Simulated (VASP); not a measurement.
The input files of a VASP run:

INCAR:
```
! general
SYSTEM =MnSb
PREC   =Accurate
ENCUT  =500
LREAL  =.False.
LASPH  =.True.

! electronic loop
EDIFF  =1E-6   ! SCF stop (eV)
NELM   =100
ALGO   =Normal   ! blocked Davidson
LMAXMIX=4

! smearing
ISMEAR =1   ! Methfessel-Paxton
SIGMA  =0.1   ! width (eV)

! spin
ISPIN  =2   ! spin-polarised
MAGMOM =2.1 2.1 -0.1 -0.1

! ions
IBRION =2
NSW    =40
ISIF   =3
EDIFFG =-0.02
PSTRESS=50   ! kbar

! output
LWAVE  =.False.
LCHARG =.False.
LORBIT =10
```

File KPOINTS:
```
Automatic mesh
0
Gamma
9 9 6
0 0 0
```

POSCAR:
```
MnSb
1.0
  1.9515322685  -3.3801531101   0.0000000000
  1.9515322685   3.3801531101   0.0000000000
  0.0000000000   0.0000000000   5.2860361717
Mn Sb
2 2
direct
  0.0000000000   0.0000000000   0.5000000000
  0.0000000000   0.0000000000   0.0000000000
  0.3333330000   0.6666670000   0.2500000000
  0.6666670000   0.3333330000   0.7500000000
```

POTCAR, in this order: Mn_pv Sb (LDA.64 set). Program: vasp_std.

Problem. Translate this LDA calculation to Quantum ESPRESSO's pw.x.

Solution. One equivalent input (not run):
```
&CONTROL
  calculation = 'vc-relax'
  pseudo_dir = './pseudo'
  outdir = './out'
  tprnfor = .true.
  tstress = .true.
  nstep = 40
  forc_conv_thr = 0.00078
/
&SYSTEM
  ibrav = 0
  nat = 4
  ntyp = 2
  ecutwfc = 96
  occupations = 'smearing'
  smearing = 'methfessel-paxton'
  degauss = 0.00735
  input_dft = 'pz'
  nspin = 2
  starting_magnetization(1) = 0.21
  starting_magnetization(2) = -0.01
/
&ELECTRONS
  conv_thr = 7.3e-08
  electron_maxstep = 100
/
&IONS
/
&CELL
  press = 50
/
ATOMIC_SPECIES
  Mn 54.938 Mn.upf
  Sb 121.760 Sb.upf
CELL_PARAMETERS angstrom
     1.9515323   -3.3801531    0.0000000
     1.9515323    3.3801531    0.0000000
     0.0000000    0.0000000    5.2860362
ATOMIC_POSITIONS crystal
  Mn   0.0000000  0.0000000  0.5000000
  Mn   0.0000000  0.0000000  0.0000000
  Sb   0.3333330  0.6666670  0.2500000
  Sb   0.6666670  0.3333330  0.7500000
K_POINTS automatic
  9 9 6 0 0 0
```
The two are equivalent in intent, not identical: the potentials are each code's own (VASP's PAW set, PseudoDojo norm-conserving files in pw.x), so ENCUT and ecutwfc are chosen apart and not converted; conv_thr bounds pw.x's estimated SCF error, while EDIFF bounds the energy change between steps; starting_magnetization is a fraction of the valence charge and MAGMOM a moment in μB, so they match only roughly; forc_conv_thr acts on force components and is met together with etot_conv_thr.

The compound is MnSb in the NiAs type structure. This run relaxes it under an external pressure of 5 GPa. Symmetry was kept, so distortions that lower it aren't found.
